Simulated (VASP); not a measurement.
# CaPb3 (Pm-3m) in VASP: notebook

CaPb3 is run at these levels: PBEsol; tasks: single point, relaxation of volume and atoms at fixed shape.

All numbers are computed with VASP 6.6.1; they aren't measurements. Logs are shortened: lines on timing, memory, paths and dates and some standing lists are left out, and cuts for length are marked.

### 1 The cell of the first run

It takes space group Pm-3m (No. 221, cubic). Conventional cell: a = 4.875 Å, b = 4.875 Å, c = 4.875 Å, α = 90.00°, β = 90.00°, γ = 90.00°. Within 4.5 Å of Ca (site symmetry m-3m) lie 12 Pb at 3.45 Å. Within 4.5 Å of Pb (site symmetry 4/mmm) lie 4 Ca at 3.45 Å and 8 Pb at 3.45 Å.

### 2 Single point, PBEsol

Input file INCAR:

```
  ALGO = Normal
  EDIFF = 1E-6
  ENCUT = 520
  GGA = PS
  ISIF = 2
  ISMEAR = 1
  LASPH = T
  LCHARG = F
  LREAL = F
  LWAVE = F
  NBANDS = 34
  NELM = 80
  PREC = Accurate
  SIGMA = 0.05
```

Input file KPOINTS:

```
k-points
0
Gamma
  5 5 5
```

Input file POSCAR:

```
CaPb3
1.0
    4.8749134740      0.0000000000      0.0000000000
    0.0000000000      4.8749134740      0.0000000000
    0.0000000000      0.0000000000      4.8749134740
Ca Pb
1 3
Direct
    0.0000000000      0.0000000000      0.0000000000
    0.0000000000      0.5000000000      0.5000000000
    0.5000000000      0.0000000000      0.5000000000
    0.5000000000      0.5000000000      0.0000000000
```

Potentials or basis: VASP PAW PBE potentials, release 64 (Ca_sv, Pb_d).

Run with:

```bash
$ cat potpaw_PBE.64/Ca_sv/POTCAR potpaw_PBE.64/Pb_d/POTCAR > POTCAR
$ mpirun -np 1 vasp_std > vasp.out
```

OUTCAR:

```text
EDIFF = 1E-6
   ENCUT = 520
   GGA = PS
   ISIF = 2
   ISMEAR = 1
   LASPH = T
   LREAL = F
   NELM = 80
   PREC = Accurate

 ion  position               nearest neighbor table
   1  0.000  0.000  0.000-   2 3.45   3 3.45   4 3.45   2 3.45   3 3.45   2 3.45   4 3.45   2 3.45
                             3 3.45   4 3.45   3 3.45   4 3.45
   2  0.000  0.500  0.500-   1 3.45   3 3.45   4 3.45   1 3.45   4 3.45   1 3.45   3 3.45   1 3.45
                             3 3.45   4 3.45   4 3.45   3 3.45
   3  0.500  0.000  0.500-   1 3.45   2 3.45   4 3.45   1 3.45   4 3.45   2 3.45   4 3.45   4 3.45
                             1 3.45   2 3.45   1 3.45   2 3.45
   4  0.500  0.500  0.000-   1 3.45   2 3.45   3 3.45   2 3.45   3 3.45   1 3.45   3 3.45   3 3.45
                             1 3.45   2 3.45   2 3.45   1 3.45

  LATTYP: Found a simple cubic cell.
 ALAT       =     4.8749134740

  Lattice vectors:

 A1 = (   4.8749134740,   0.0000000000,   0.0000000000)
 A2 = (   0.0000000000,   4.8749134740,   0.0000000000)
 A3 = (   0.0000000000,   0.0000000000,   4.8749134740)

Analysis of symmetry for initial positions (statically):
=====================================================================
 Subroutine PRICEL returns:
 Original cell was already a primitive cell.

 Routine SETGRP: Setting up the symmetry group for a
 simple cubic supercell.

 Subroutine GETGRP returns: Found 48 space group operations
 (whereof 48 operations were pure point group operations)
 out of a pool of 48 trial point group operations.

The static configuration has the point symmetry O_h .

Analysis of symmetry for dynamics (positions and initial velocities):
=====================================================================
 Subroutine PRICEL returns:
 Original cell was already a primitive cell.

 Routine SETGRP: Setting up the symmetry group for a
 simple cubic supercell.

 Subroutine GETGRP returns: Found 48 space group operations
 (whereof 48 operations were pure point group operations)
 out of a pool of 48 trial point group operations.

The dynamic configuration has the point symmetry O_h .

 Subroutine INISYM returns: Found 48 space group operations
 (whereof 48 operations are pure point group operations),
 and found     1 'primitive' translations

----------------------------------------------------------------------------------------

                                     Primitive cell

  volume of cell :     115.8513

  direct lattice vectors                    reciprocal lattice vectors
     4.874913474  0.000000000  0.000000000     0.205131846  0.000000000  0.000000000
     0.000000000  4.874913474  0.000000000     0.000000000  0.205131846  0.000000000
     0.000000000  0.000000000  4.874913474     0.000000000  0.000000000  0.205131846

  length of vectors
     4.874913474  4.874913474  4.874913474     0.205131846  0.205131846  0.205131846

  position of ions in fractional coordinates (direct lattice)
     0.000000000  0.000000000  0.000000000
     0.000000000  0.500000000  0.500000000
     0.500000000  0.000000000  0.500000000
     0.500000000  0.500000000  0.000000000

  ion indices of the primitive-cell ions
   primitive index   ion index
                 1           1
                 2           2
                 3           3
                 4           4

----------------------------------------------------------------------------------------

 KPOINTS: k-points

Automatic generation of k-mesh.
 Grid dimensions read from file:
 generate k-points for:    5    5    5

 Generating k-lattice:

  Cartesian coordinates                     Fractional coordinates (reciprocal lattice)
     0.041026369  0.000000000  0.000000000     0.200000000  0.000000000  0.000000000
     0.000000000  0.041026369  0.000000000     0.000000000  0.200000000  0.000000000
     0.000000000  0.000000000  0.041026369     0.000000000  0.000000000  0.200000000

  Length of vectors
     0.041026369  0.041026369  0.041026369

  Shift w.r.t. Gamma in fractional coordinates (k-lattice)
     0.000000000  0.000000000  0.000000000

 Subroutine IBZKPT returns following result:
 ===========================================

 Found     10 irreducible k-points:

 Following reciprocal coordinates:
            Coordinates               Weight
  0.000000  0.000000  0.000000      1.000000
  0.200000  0.000000  0.000000      6.000000
  0.400000  0.000000  0.000000      6.000000
  0.200000  0.200000  0.000000     12.000000
  0.400000  0.200000  0.000000     24.000000
  0.400000  0.400000  0.000000     12.000000
  0.200000  0.200000  0.200000      8.000000
  0.400000  0.200000  0.200000     24.000000
  0.400000  0.400000  0.200000     24.000000
  0.400000  0.400000  0.400000      8.000000
   k-points           NKPTS =     10   k-points in BZ     NKDIM =     10   number of bands    NBANDS=     34
   number of dos      NEDOS =    301   number of ions     NIONS =      4
   total plane-waves  NPLWV =  46656
   dimension x,y,z NGX =    36 NGY =   36 NGZ =   36
   dimension x,y,z NGXF=    72 NGYF=   72 NGZF=   72
   ions per type =               1   3
   NGX,Y,Z   is equivalent  to a cutoff of  12.28, 12.28, 12.28 a.u.
   NGXF,Y,Z  is equivalent  to a cutoff of  24.55, 24.55, 24.55 a.u.
 SYSTEM =  unknown system
   PREC   = accura    normal or accurate (medium, high low for compatibility)
   ISTART =      0    job   : 0-new  1-cont  2-samecut
   ICHARG =      2    charge: 1-file 2-atom 10-const
   ISPIN  =      1    spin polarized calculation?
   LNONCOLLINEAR =      F non collinear calculations
   LSORBIT =      F    spin-orbit coupling
   LASPH  =      T    aspherical Exc in radial PAW
   ENCUT  =  520.0 eV  38.22 Ry    6.18 a.u.   9.06  9.06  9.06*2*pi/ulx,y,z
   NELM   =     80;   NELMIN=  2; NELMDL= -5     # of ELM steps
   EDIFF  = 0.1E-05   stopping-criterion for ELM
   LREAL  =      F    real-space projection
   EDIFFG = 0.1E-04   stopping-criterion for IOM
   NSW    =      0    number of steps for IOM
   IBRION =     -1    ionic relax: 0-MD 1-quasi-New 2-CG
   NFREE  =      0    steps in history (QN), initial steepest desc. (CG)
   ISIF   =      2    stress and relaxation
   ISYM   =      2    0-nonsym 1-usesym 2-fastsym
   POTIM  = 0.5000    time-step for ionic-motion
   TEBEG  =    0.0;   TEEND  =   0.0 temperature during run
   PSTRESS=    0.0 pullay stress
   NELECT =      52.0000    total number of electrons
   NUPDOWN=      -1.0000    fix difference up-down
   EMIN   =  10.00;   EMAX   =-10.00  energy-range for DOS
   EFERMI =   0.00;   METHOD = LEGACY
   ISMEAR =     1;   SIGMA  =   0.05  broadening in eV -4-tet -1-fermi 0-gaus
   EFERMI_NEDOS =   21; number of points for ismear=-14 and -15
   IALGO  =     38    algorithm
   IMIX   =      4    mixing-type and parameters
     AMIX     =   0.40;   BMIX     =  1.00
     AMIX_MAG =   1.60;   BMIX_MAG =  1.00
  volume/ion in A,a.u.               =      28.96       195.45
  Fermi-wavevector in a.u.,A,eV,Ry     =   1.253456  2.368688 21.376814  1.571152
  Thomas-Fermi vector in A             =   2.387308
   LORBIT       =      0    0 simple, 1 ext, 2 COOP (PROOUT), +10 PAW based schemes
   GGA     = PS    functional components
   LHFCALC =     F    Hartree Fock is set to
   AEXX    =    0.0000 exact exchange contribution
   IVDW    =     0    specifies the selected vdW correction
   LEPSILON=     F    determine dielectric tensor
   LRPA    =     F    only Hartree local field effects (RPA)
 non-spin polarized calculation
 Methfessel and Paxton  Order N= 1 SIGMA  =   0.05
  energy-cutoff  :      520.00
  volume of cell :      115.85
 maximum number of plane-waves:      3127
   NGX = 19   NGY = 19   NGZ = 19

 number of electron      52.0000019 magnetization

 Free energy of the ion-electron system (eV)
  ---------------------------------------------------
  ext. energy  EPLUGINS =         0.00000000
  ---------------------------------------------------
  free energy    TOTEN  =       -15.41666381 eV

  energy without entropy =      -15.41826313  energy(sigma->0) =      -15.41719692

 E-fermi :   6.5103     XC(G=0): -10.1837

 val. band max:        6.4704200698   @ k =   0.4000   0.2000   0.2000
 cond. band min:       6.5802871254   @ k =   0.4000   0.2000   0.0000
 fundamental gap:      0.1098670556
 Fermi energy:         6.5102593203

 k-point     1 :       0.0000    0.0000    0.0000
  band No.  band energies     occupation
      1     -34.7174      2.00000
      2     -15.8297      2.00000
      3     -15.8297      2.00000
      4     -15.8297      2.00000
      5     -10.4624      2.00000
      6     -10.4624      2.00000
[... 26 lines left out ...]
     33       9.2532      0.00000
     34       9.2532      0.00000

 k-point     2 :       0.2000    0.0000    0.0000
  band No.  band energies     occupation
      1     -34.7173      2.00000
      2     -15.8348      2.00000
      3     -15.8304      2.00000
      4     -15.8304      2.00000
      5     -10.4556      2.00000
      6     -10.4220      2.00000
[... 26 lines left out ...]
     33      10.2730      0.00000
     34      10.2735      0.00000

 k-point     3 :       0.4000    0.0000    0.0000
  band No.  band energies     occupation
      1     -34.7171      2.00000
      2     -15.8431      2.00000
      3     -15.8315      2.00000
      4     -15.8315      2.00000
      5     -10.4436      2.00000
      6     -10.3484      2.00000
[... 26 lines left out ...]
     33       9.7367      0.00000
     34      11.3637      0.00000
[... 186 lines left out ...]
 k-point     9 :       0.4000    0.4000    0.2000
  band No.  band energies     occupation
      1     -34.7168      2.00000
      2     -15.8400      2.00000
      3     -15.8389      2.00000
      4     -15.8345      2.00000
      5     -10.3638      2.00000
      6     -10.3383      2.00000
[... 26 lines left out ...]
     33      10.3338      0.00000
     34      11.4395      0.00000

 k-point    10 :       0.4000    0.4000    0.4000
  band No.  band energies     occupation
      1     -34.7167      2.00000
      2     -15.8384      2.00000
      3     -15.8371      2.00000
      4     -15.8371      2.00000
      5     -10.3698      2.00000
      6     -10.3434      2.00000
[... 26 lines left out ...]
     33      11.5996      0.00000
     34      11.6044      0.00000

------------------------ aborting loop because EDIFF is reached ----------------------------------------

  FORCE on cell =-STRESS in cart. coord.  units (eV):
  Direction    XX          YY          ZZ          XY          YZ          ZX
  --------------------------------------------------------------------------------------
  -------------------------------------------------------------------------------------
  Total       -0.0094850     -0.0094850     -0.0094850      0.0000000      0.0000000      0.0000000
  in kB       -0.1311738     -0.1311738     -0.1311738      0.0000000      0.0000000      0.0000000
  external PRESSURE =      -0.1311738 kB  Pullay stress =       0.0000000 kB

 VOLUME and BASIS-vectors are now :
 -----------------------------------------------------------------------------
  energy-cutoff  :      520.00
  volume of cell :      115.85
      direct lattice vectors                 reciprocal lattice vectors
     4.874913474  0.000000000  0.000000000     0.205131846  0.000000000  0.000000000
     0.000000000  4.874913474  0.000000000     0.000000000  0.205131846  0.000000000
     0.000000000  0.000000000  4.874913474     0.000000000  0.000000000  0.205131846

 POSITION                                       TOTAL-FORCE (eV/Angst)
 -----------------------------------------------------------------------------------
      0.00000      0.00000      0.00000         0.000000      0.000000      0.000000
      0.00000      2.43746      2.43746         0.000000      0.000000      0.000000
      2.43746      0.00000      2.43746         0.000000      0.000000      0.000000
      2.43746      2.43746      0.00000         0.000000      0.000000      0.000000
 -----------------------------------------------------------------------------------
    total drift:                                0.000000      0.000000      0.000000

  FREE ENERGIE OF THE ION-ELECTRON SYSTEM (eV)
  ---------------------------------------------------
  free  energy   TOTEN  =       -15.4166638115 eV

  energy  without entropy=      -15.4182631255  energy(sigma->0) =      -15.41719692
```

Wall time 26 s (1 thread of Intel Xeon Platinum 8375C at 2.90GHz (Ice Lake), shared host); peak memory 0.21 GiB.

What came out:

```
Free energy            : -15.4167 eV
Pressure               : 0.0 GPa
Band gap on the k mesh : zero (band 26 reaches 8.40 eV, above the bottom of band 27 at 6.39 eV)
```

Caveat: the PAW data sets were made with another functional, which shifts forces and pressure a little; spin-orbit coupling is left out, which moves the levels of the heavy elements.

### 3 Relaxation of volume and atoms at fixed shape, PBEsol

This run uses another cell than the first one, of 33.36 Å³/atom, 1.152 times its volume.

Input file INCAR:

```
  PREC = Accurate
  ENCUT = 600
  EDIFF = 1E-6
  ISMEAR = 1
  SIGMA = 0.05
  LREAL = F
  LASPH = T
  NELM = 60
  ALGO = Normal
  ISIF = 8
  LWAVE = F
  LCHARG = F
  GGA = PS
  IBRION = 2
  NSW = 80
  EDIFFG = -0.03
```

Input file KPOINTS:

```
Automatic mesh
0
Gamma
  5 5 5
```

Input file POSCAR:

```
CaPb3
1.0
    5.1100000000      0.0000000000      0.0000000000
    0.0000000000      5.1100000000      0.0000000000
    0.0000000000      0.0000000000      5.1100000000
Ca Pb
1 3
Direct
    0.0000000000      0.0000000000      0.0000000000
    0.0000000000      0.5000000000      0.5000000000
    0.5000000000      0.0000000000      0.5000000000
    0.5000000000      0.5000000000      0.0000000000
```

Potentials or basis: VASP PAW PBE potentials, release 64 (Ca_sv, Pb_d).

Run with:

```bash
$ cat potpaw_PBE.64/Ca_sv/POTCAR potpaw_PBE.64/Pb_d/POTCAR > POTCAR
$ mpirun -np 1 vasp_std > vasp.out
```

Wall time 4.6 min (1 thread of AMD EPYC, shared host); peak memory 0.25 GiB.

Results (log left out):

* Free energy: -15.4180 eV
* Relaxed volume: 29.00 Å³/atom
* Relaxed cell: a = 4.877 Å, b = 4.877 Å, c = 4.877 Å, α = 90.00°, β = 90.00°, γ = 90.00°
* Space group after relaxing (to 0.05 Å): Pm-3m (No. 221)
* Energy gained by relaxing: 70.2 meV/atom
* Ionic steps: 2
* Pressure after relaxing: 0.0 GPa
* Band gap on the k mesh: zero (band 26 reaches 8.39 eV, above the bottom of band 27 at 6.38 eV)

Step by step:
| step | energy change (eV) | largest force (eV/Å) | pressure (GPa) | volume (Å³) |
| --- | --- | --- | --- | --- |
| 1 | 0.0000 | 0.0000 | -4.54 | 133.43 |
| 2 | -0.2809 | 0.0000 | 0.02 | 115.99 |

Final structure:
```xyz
4
Lattice="4.8768 0.0000 0.0000 0.0000 4.8768 0.0000 0.0000 0.0000 4.8768" Properties=species:S:1:pos:R:3 pbc="T T T"
Ca    0.0000    0.0000    0.0000
Pb    0.0000    2.4384    2.4384
Pb    2.4384    0.0000    2.4384
Pb    2.4384    2.4384    0.0000
```

Levels at points of the mesh, in eV from the Fermi level:
```
           k point  band 22  band 23  band 24  band 25  band 26  band 27  band 28  band 29  band 30  band 31
(0.00, 0.00, 0.00)    -6.62    -2.57    -2.57    -2.57     1.89     2.24     2.24     2.24     2.54     2.54
```

Caveat: the PAW data sets were made with another functional, which shifts forces and pressure a little; spin-orbit coupling is left out, which moves the levels of the heavy elements.
